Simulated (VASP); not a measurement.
Computed with LDA (Ceperley-Alder, Perdew-Zunger), VASP's LDA PAW potentials (set 64) (plane waves; VASP).

VASP input:

POSCAR:
```
Fe3Ge
5.5629720
  0.0000000000   0.4999999628   0.4999999628
  0.4999999628   0.0000000000   0.4999999628
  0.4999999628   0.4999999628   0.0000000000
Fe Ge
3 1
Direct
  0.5000000000   0.5000000000   0.5000000000
  0.2500000000   0.2500000000   0.2500000000
  0.7500000000   0.7500000000   0.7500000000
  0.0000000000   0.0000000000   0.0000000000
```

### KPOINTS
```
K-points
0
G
 11 11 11
0 0 0
```

INCAR:
```
ALGO  =  Normal
EDIFF  =  1E-7
ENCUT  =  400
ISIF  =  2
ISMEAR  =  -5
ISPIN  =  2
LASPH  =  .TRUE.
LCHARG  =  .TRUE.
LEFG  =  .TRUE.
LMAXMIX  =  4
LORBIT  =  11
LREAL  =  .FALSE.
LWAVE  =  .FALSE.
NEDOS  =  601
NELM  =  100
PREC  =  Accurate
SYSTEM  =  Fe3Ge
```

POTCAR, in this order: Fe Ge_d (LDA.64 set). Program: vasp_std. The INCAR's line for the spin-polarised start is left out here.

What VASP printed:

OSZICAR:
```
       N       E                     dE             d eps       ncg     rms          rms(c)
DAV:   1     0.277940864274E+03    0.27794E+03   -0.14198E+04  5778   0.286E+03
DAV:   2     0.564161859897E+00   -0.27738E+03   -0.26901E+03  5602   0.536E+02
DAV:   3    -0.356483512350E+02   -0.36213E+02   -0.34724E+02  5847   0.176E+02
DAV:   4    -0.371387021745E+02   -0.14904E+01   -0.14710E+01  6573   0.420E+01
DAV:   5    -0.371762356771E+02   -0.37534E-01   -0.37518E-01  7086   0.649E+00    0.217E+01
DAV:   6    -0.354750492883E+02    0.17012E+01   -0.42076E+01  7261   0.883E+01    0.212E+01
DAV:   7    -0.395384053859E+02   -0.40634E+01   -0.34873E+01  7515   0.111E+02    0.345E+01
DAV:   8    -0.334551400704E+02    0.60833E+01   -0.33436E+01  7817   0.605E+01    0.558E+00
DAV:   9    -0.335892906151E+02   -0.13415E+00   -0.94677E-01  6250   0.109E+01    0.465E+00
DAV:  10    -0.336392215942E+02   -0.49931E-01   -0.87349E-02  7167   0.449E+00    0.309E+00
DAV:  11    -0.336633047170E+02   -0.24083E-01   -0.14559E-01  8896   0.551E+00    0.130E+00
DAV:  12    -0.336651448071E+02   -0.18401E-02   -0.18021E-02  7398   0.164E+00    0.663E-01
DAV:  13    -0.336663314491E+02   -0.11866E-02   -0.31625E-03  9195   0.979E-01    0.425E-01
DAV:  14    -0.336677416002E+02   -0.14102E-02   -0.85689E-04  8415   0.393E-01    0.233E-01
DAV:  15    -0.336688493978E+02   -0.11078E-02   -0.63303E-04  8399   0.333E-01    0.712E-02
DAV:  16    -0.336690022004E+02   -0.15280E-03   -0.89601E-05  7783   0.110E-01    0.412E-02
DAV:  17    -0.336688717528E+02    0.13045E-03   -0.14811E-05  6468   0.514E-02    0.221E-02
DAV:  18    -0.336688276323E+02    0.44120E-04   -0.36529E-06  8908   0.276E-02    0.143E-02
DAV:  19    -0.336688205677E+02    0.70647E-05   -0.11815E-06  7375   0.221E-02    0.864E-03
DAV:  20    -0.336688405729E+02   -0.20005E-04   -0.64880E-07  5258   0.124E-02    0.319E-03
DAV:  21    -0.336688555116E+02   -0.14939E-04   -0.17599E-07  3527   0.474E-03    0.126E-03
DAV:  22    -0.336688615005E+02   -0.59889E-05   -0.49005E-08  2876   0.331E-03    0.635E-04
DAV:  23    -0.336688617934E+02   -0.29290E-06   -0.15944E-08  2800   0.101E-03    0.290E-04
DAV:  24    -0.336688614814E+02    0.31198E-06   -0.41110E-09  2800   0.729E-04    0.209E-04
DAV:  25    -0.336688621999E+02   -0.71843E-06   -0.16635E-09  2800   0.445E-04    0.788E-05
DAV:  26    -0.336688624763E+02   -0.27644E-06   -0.80173E-10  2800   0.223E-04    0.658E-05
DAV:  27    -0.336688628298E+02   -0.35348E-06   -0.23047E-10  2800   0.173E-04    0.302E-05
DAV:  28    -0.336688628263E+02    0.35161E-08   -0.83900E-11  2800   0.107E-04
   1 F= -.33668863E+02 E0= -.33668863E+02  d E =0.000000E+00  mag=     4.4649
```

**OUTCAR**
```
------------------------ aborting loop because EDIFF is reached ----------------------------------------
  FORCE on cell =-STRESS in cart. coord.  units (eV):
  Direction    XX          YY          ZZ          XY          YZ          ZX
  --------------------------------------------------------------------------------------
  Total       -0.1605386     -0.1605386     -0.1605386      0.0000000     -0.0000000      0.0000000
  in kB       -5.9762601     -5.9762601     -5.9762601      0.0000000     -0.0000000      0.0000000
  external PRESSURE =      -5.9762601 kB  Pullay stress =       0.0000000 kB
  volume of cell :       43.04
      direct lattice vectors                 reciprocal lattice vectors
     0.000000000  2.781485793  2.781485793    -0.179760041  0.179760041  0.179760041
     2.781485793  0.000000000  2.781485793     0.179760041 -0.179760041  0.179760041
     2.781485793  2.781485793  0.000000000     0.179760041  0.179760041 -0.179760041
 POSITION                                       TOTAL-FORCE (eV/Angst)
 -----------------------------------------------------------------------------------
      2.78149      2.78149      2.78149         0.000000      0.000000      0.000000
      1.39074      1.39074      1.39074        -0.000000     -0.000000      0.000000
      4.17223      4.17223      4.17223         0.000000      0.000000     -0.000000
      0.00000      0.00000      0.00000         0.000000      0.000000      0.000000
 -----------------------------------------------------------------------------------
    total drift:                                0.000000      0.000000      0.000000
  FREE ENERGIE OF THE ION-ELECTRON SYSTEM (eV)
  ---------------------------------------------------
  free  energy   TOTEN  =       -33.6688628263 eV

  energy  without entropy=      -33.6688628263  energy(sigma->0) =      -33.66886283

 total charge

# of ion       s       p       d       tot
------------------------------------------
    1        0.498   0.588   6.316   7.402
    2        0.444   0.590   6.552   7.586
    3        0.444   0.590   6.552   7.586
    4        1.084   1.397  10.177  12.658
--------------------------------------------------
tot          2.470   3.165  29.598  35.232

 magnetization (x)

# of ion       s       p       d       tot
------------------------------------------
    1       -0.002  -0.013   2.364   2.349
    2       -0.008  -0.018   1.072   1.046
    3       -0.008  -0.018   1.072   1.046
    4        0.008  -0.035  -0.009  -0.036
--------------------------------------------------
tot         -0.011  -0.084   4.499   4.404

 Electric field gradients after diagonalization (V/A^2)
 (convention: |V_zz| > |V_xx| > |V_yy|)
----------------------------------------------------------------------
 ion       V_xx      V_yy      V_zz     asymmetry (V_yy - V_xx)/ V_zz
----------------------------------------------------------------------
   1      -0.001    -0.001     0.003       0.000
   2      -0.001    -0.001     0.003       0.000
   3      -0.001    -0.001     0.003       0.000
   4       0.001     0.001    -0.002       0.000
```
(Selected blocks of OUTCAR.) All sites have cubic symmetry, so their electric field gradients are zero; the small values printed are numerical noise.

The run has a spin-polarised start. For a metal the tetrahedron method with Blöchl corrections gives inexact stress and forces.

The structure comes from a computed database's Fe3Ge entry (Fm-3m); how it stands against other phases isn't given here. It was relaxed first, which changed the volume by -9 %.
